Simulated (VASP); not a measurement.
Level of theory: PBEsol GGA, VASP's PBE PAW potentials (set 64) (plane waves; VASP 6.6.1).

VASP ran on this input.

POSCAR:
```
TaC
1.0
  0.0000000000   2.2217117846   2.2217117846
  2.2217117846   0.0000000000   2.2217117846
  2.2217117846   2.2217117846   0.0000000000
Ta C
1 1
direct
  0.0000000000   0.0000000000   0.0000000000
  0.5000000000   0.5000000000   0.5000000000
```

### KPOINTS
```
Automatic mesh
0
Gamma
14 14 14
0 0 0
```

**INCAR**
```
# general
SYSTEM  = TaC
PREC    = Accurate
ENCUT   = 620
LREAL   = F
LASPH   = T

# electronic loop
EDIFF   = 1E-6
NELM    = 100
ALGO    = Normal
LMAXMIX = 6

# smearing
ISMEAR  = 1
SIGMA   = 0.1

# functional
GGA     = PS

# ions
IBRION  = 2
NSW     = 40
ISIF    = 3
EDIFFG  = -0.02
PSTRESS = 50

# output
LWAVE   = F
LCHARG  = F
```

POTCAR, in this order: Ta_pv C (PBE.64 set). Program: vasp_std.

Output of the run:

File OSZICAR:
```
       N       E                     dE             d eps       ncg     rms          rms(c)
DAV:   1     0.850151551210E+02    0.85015E+02   -0.91415E+03  2288   0.153E+03
DAV:   2    -0.232057447183E+02   -0.10822E+03   -0.10356E+03  2716   0.344E+02
DAV:   3    -0.267173265453E+02   -0.35116E+01   -0.34614E+01  2867   0.542E+01
DAV:   4    -0.267683343076E+02   -0.51008E-01   -0.50338E-01  2689   0.623E+00
DAV:   5    -0.267694912627E+02   -0.11570E-02   -0.11548E-02  2920   0.648E-01    0.257E+01
DAV:   6    -0.236171360319E+02    0.31524E+01   -0.14539E+01  2486   0.308E+01    0.101E+01
DAV:   7    -0.235500633818E+02    0.67073E-01   -0.31033E-01  2522   0.507E+00    0.601E+00
DAV:   8    -0.235205371072E+02    0.29526E-01   -0.69256E-02  2477   0.242E+00    0.354E-01
DAV:   9    -0.235194485638E+02    0.10885E-02   -0.90833E-03  2651   0.628E-01    0.185E-01
DAV:  10    -0.235192073853E+02    0.24118E-03   -0.14247E-03  2578   0.361E-01    0.271E-02
DAV:  11    -0.235191966388E+02    0.10747E-04   -0.49731E-05  2666   0.791E-02    0.166E-02
DAV:  12    -0.235191956478E+02    0.99102E-06   -0.49895E-06  2605   0.234E-02
   1 F= -.22834729E+02 E0= -.22834637E+02  d E =-.228347E+02
       N       E                     dE             d eps       ncg     rms          rms(c)
DAV:   1    -0.236092881350E+02   -0.90091E-01   -0.52930E+00  2300   0.331E+01    0.479E+00
DAV:   2    -0.234894542725E+02    0.11983E+00   -0.17623E-01  2342   0.573E+00    0.178E+00
DAV:   3    -0.234579544327E+02    0.31500E-01   -0.62668E-02  2426   0.301E+00    0.241E-01
DAV:   4    -0.234568429907E+02    0.11114E-02   -0.35840E-03  2689   0.745E-01    0.229E-01
DAV:   5    -0.234569522602E+02   -0.10927E-03   -0.33591E-04  2709   0.189E-01    0.236E-02
DAV:   6    -0.234569530496E+02   -0.78941E-06   -0.11113E-05  2567   0.381E-02    0.130E-02
DAV:   7    -0.234569528983E+02    0.15135E-06   -0.21172E-07  1321   0.567E-03
   2 F= -.22806355E+02 E0= -.22806327E+02  d E =0.283739E-01
       N       E                     dE             d eps       ncg     rms          rms(c)
DAV:   1    -0.235937984235E+02   -0.13685E+00   -0.28273E+00  2300   0.249E+01    0.342E+00
DAV:   2    -0.235309744109E+02    0.62824E-01   -0.95460E-02  2345   0.407E+00    0.126E+00
DAV:   3    -0.235152483071E+02    0.15726E-01   -0.31502E-02  2435   0.203E+00    0.181E-01
DAV:   4    -0.235145619359E+02    0.68637E-03   -0.21884E-03  2697   0.581E-01    0.149E-01
DAV:   5    -0.235146046365E+02   -0.42701E-04   -0.17100E-04  2696   0.133E-01    0.177E-02
DAV:   6    -0.235146041603E+02    0.47623E-06   -0.67022E-06  2564   0.280E-02
   3 F= -.22839788E+02 E0= -.22839713E+02  d E =-.505987E-02
```

OUTCAR:
```
------------------------ aborting loop because EDIFF is reached ----------------------------------------
  FORCE on cell =-STRESS in cart. coord.  units (eV):
  Direction    XX          YY          ZZ          XY          YZ          ZX
  --------------------------------------------------------------------------------------
  Total        0.6669187      0.6669187      0.6669187     -0.0000000      0.0000000      0.0000000
  in kB       49.4148786     49.4148786     49.4148786     -0.0000000      0.0000000      0.0000000
  external PRESSURE =      -0.5851214 kB  Pullay stress =      50.0000000 kB
  volume of cell :       21.62
      direct lattice vectors                 reciprocal lattice vectors
     0.000000000  2.211219863  2.211219863    -0.226119532  0.226119532  0.226119532
     2.211219863 -0.000000000  2.211219863     0.226119532 -0.226119532  0.226119532
     2.211219863  2.211219863 -0.000000000     0.226119532  0.226119532 -0.226119532
  FREE ENERGIE OF THE ION-ELECTRON SYSTEM (eV)
  ---------------------------------------------------
  free  energy   TOTEN  =       -23.5146041603 eV

  energy  without entropy=      -23.5143777395  energy(sigma->0) =      -23.51452869
  enthalpy is  TOTEN    =       -22.8397884293 eV   P V=        0.6748157310

 reached required accuracy - stopping structural energy minimisation
```
(Selected blocks of OUTCAR.)

File CONTCAR:
```
TaC
   1.00000000000000
     0.0000000000000000    2.2112198626277579    2.2112198626277579
     2.2112198626277579   -0.0000000000000000    2.2112198626277579
     2.2112198626277579    2.2112198626277579   -0.0000000000000000
  Ta              C
     1     1
Direct
     0.0000000000000000    0.0000000000000000    0.0000000000000000
     0.5000000000000000    0.5000000000000000    0.5000000000000000
```

The compound is TaC in the rock salt structure. This run relaxes it under an external pressure of 5 GPa. Symmetry was kept, so distortions that lower it aren't found. The electron count is odd and the run is not spin-polarised, which forces a metal.
